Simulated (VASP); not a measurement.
Calculation: PBE GGA, VASP's PBE PAW potentials (set 64) (plane waves; VASP).

VASP ran on this input.

### POSCAR
```
Lu
1
    1.7130750000    -2.9671330000     0.0000000000
    1.7130750000     2.9671330000     0.0000000000
    0.0000000000     0.0000000000     5.4328950000
Lu
2
Direct
  0.3333330000   0.6666670000   0.2500000000
  0.6666670000   0.3333330000   0.7500000000
```

### KPOINTS
```
Automatic
0
G
10 10 6
```

**INCAR**
```
! general
SYSTEM   =  Lu
PREC     =  Accurate
ENCUT    =  300
LREAL    =  .FALSE.
LASPH    =  .TRUE.

! electronic loop
EDIFF    =  1E-6
NELM     =  100
ALGO     =  Normal
LMAXMIX  =  6

! smearing
ISMEAR   =  -1
SIGMA    =  0.1

! functional
GGA      =  PE

! ions
ISIF     =  2

! output
LWAVE    =  .FALSE.
LCHARG   =  .FALSE.
```

POTCAR, in this order: Lu_3 (PBE.64 set). Program: vasp_std.

What VASP printed:

File OUTCAR:
```
 ion  position               nearest neighbor table
   1  0.333  0.667  0.250-   2 3.36   2 3.36   2 3.36   2 3.36   2 3.36   2 3.36
   2  0.667  0.333  0.750-   1 3.36   1 3.36   1 3.36   1 3.36   1 3.36   1 3.36
  LATTYP: Found a hexagonal cell.
 ALAT       =     3.4261500544
 C/A-ratio  =     1.5857142605
 Subroutine PRICEL returns:
 Original cell was already a primitive cell.
 Subroutine GETGRP returns: Found 24 space group operations
The static configuration has the point symmetry D_3d.
 The point group associated with its full space group is D_6h.
The dynamic configuration has the point symmetry D_3d.
 Subroutine INISYM returns: Found 24 space group operations
 Subroutine IBZKPT returns following result:
 Found     56 irreducible k-points:

 Following reciprocal coordinates:
            Coordinates               Weight
  0.000000  0.000000  0.000000      1.000000
  0.100000 -0.000000  0.000000      6.000000
  0.200000 -0.000000  0.000000      6.000000
  0.300000  0.000000  0.000000      6.000000
  0.400000  0.000000  0.000000      6.000000
  0.500000  0.000000  0.000000      3.000000
  0.100000  0.100000  0.000000      6.000000
...
```

File OSZICAR:
```
       N       E                     dE             d eps       ncg     rms          rms(c)
DAV:   1     0.326312557595E+02    0.32631E+02   -0.72026E+03  2742   0.126E+03
DAV:   2    -0.700396136663E+01   -0.39635E+02   -0.38502E+02  2460   0.596E+02
DAV:   3    -0.881323963067E+01   -0.18093E+01   -0.17097E+01  2396   0.512E+01
DAV:   4    -0.890807652972E+01   -0.94837E-01   -0.86710E-01  2614   0.942E+00
DAV:   5    -0.891143645960E+01   -0.33599E-02   -0.32978E-02  2414   0.215E+00    0.265E+01
DAV:   6    -0.890933268278E+01    0.21038E-02   -0.29724E-02  2409   0.405E+00    0.158E+01
DAV:   7    -0.892167929708E+01   -0.12347E-01   -0.54241E-02  2307   0.524E+00    0.387E-01
DAV:   8    -0.892156696482E+01    0.11233E-03   -0.36460E-03  2383   0.751E-01    0.113E-01
DAV:   9    -0.892157094987E+01   -0.39851E-05   -0.18362E-04  2476   0.209E-01    0.265E-02
DAV:  10    -0.892156645078E+01    0.44991E-05   -0.17697E-05  2467   0.625E-02    0.270E-02
DAV:  11    -0.892156678911E+01   -0.33833E-06   -0.55079E-07  1428   0.143E-02
   1 F= -.89215668E+01 E0= -.88698496E+01  d E =-.103434E+00
```

**OUTCAR**
```
------------------------ aborting loop because EDIFF is reached ----------------------------------------
  FORCE on cell =-STRESS in cart. coord.  units (eV):
  Direction    XX          YY          ZZ          XY          YZ          ZX
  --------------------------------------------------------------------------------------
  Total        1.3322019      1.3322020      0.8619960      0.0000000      0.0000000      0.0000000
  in kB       38.6461237     38.6461253     25.0058205      0.0000000      0.0000000      0.0000000
  external PRESSURE =      34.0993565 kB  Pullay stress =       0.0000000 kB
  volume of cell :       55.23
      direct lattice vectors                 reciprocal lattice vectors
     1.713075000 -2.967133000  0.000000000     0.291872802 -0.168512837  0.000000000
     1.713075000  2.967133000  0.000000000     0.291872802  0.168512837  0.000000000
     0.000000000  0.000000000  5.432895000     0.000000000  0.000000000  0.184063929
 POSITION                                       TOTAL-FORCE (eV/Angst)
 -----------------------------------------------------------------------------------
      1.71307      0.98905      1.35822         0.000000     -0.000000      0.000000
      1.71307     -0.98905      4.07467        -0.000000      0.000000      0.000000
 -----------------------------------------------------------------------------------
    total drift:                               -0.000000      0.000066     -0.000012
  FREE ENERGIE OF THE ION-ELECTRON SYSTEM (eV)
  ---------------------------------------------------
  free  energy   TOTEN  =        -8.9215667891 eV

  energy  without entropy=       -8.8181324929  energy(sigma->0) =       -8.86984964
```
(Selected blocks of OUTCAR.)

File OUTCAR:
```
 val. band max:        3.0755726990   @ k =   0.4000   0.0000   0.1667

 cond. band min:       3.1361713485   @ k =   0.4000   0.1000   0.3333


 Fermi energy:         3.0766383774

 k-point     1 :       0.0000    0.0000    0.0000
  band No.  band energies     occupation
      1     -23.8658      2.00000
      2     -23.3442      2.00000
      3     -23.3442      2.00000
      4     -23.2507      2.00000
      5     -23.2507      2.00000
      6     -23.2266      2.00000
      7      -3.1114      2.00000
      8       0.5341      2.00000
      9       3.8336      0.00103
     10       5.3679      0.00000
     11       5.3683      0.00000
     12       5.6612      0.00000
     13       6.1271      0.00000

 k-point     2 :       0.1000   -0.0000    0.0000
  band No.  band energies     occupation
      1     -23.8466      2.00000
      2     -23.3844      2.00000
      3     -23.3576      2.00000
      4     -23.2932      2.00000
      5     -23.2563      2.00000
      6     -23.2353      2.00000
      7      -2.8555      2.00000
      8       0.7937      2.00000
      9       3.6348      0.00751
     10       4.7648      0.00000
     11       5.6138      0.00000
     12       5.7768      0.00000
     13       6.2588      0.00000

 k-point     3 :       0.2000   -0.0000    0.0000
  band No.  band energies     occupation
      1     -23.7928      2.00000
      2     -23.4900      2.00000
      3     -23.4006      2.00000
      4     -23.3913      2.00000
      5     -23.2721      2.00000
      6     -23.2614      2.00000
      7      -2.1329      2.00000
      8       1.4642      2.00000
      9       3.1615      0.59949
     10       3.9378      0.00036
     11       5.1076      0.00000
     12       5.7412      0.00000
     13       6.0031      0.00000

 k-point     4 :       0.3000    0.0000    0.0000
  band No.  band energies     occupation
      1     -23.7157      2.00000
      2     -23.6211      2.00000
      3     -23.5266      2.00000
...
```

The Lu_3 potential keeps the filled 4f shell frozen in the core, so no 4f bands appear among the levels.

The structure is a typed Lu crystal (P6_3/mmc). The cell was not relaxed at this level.
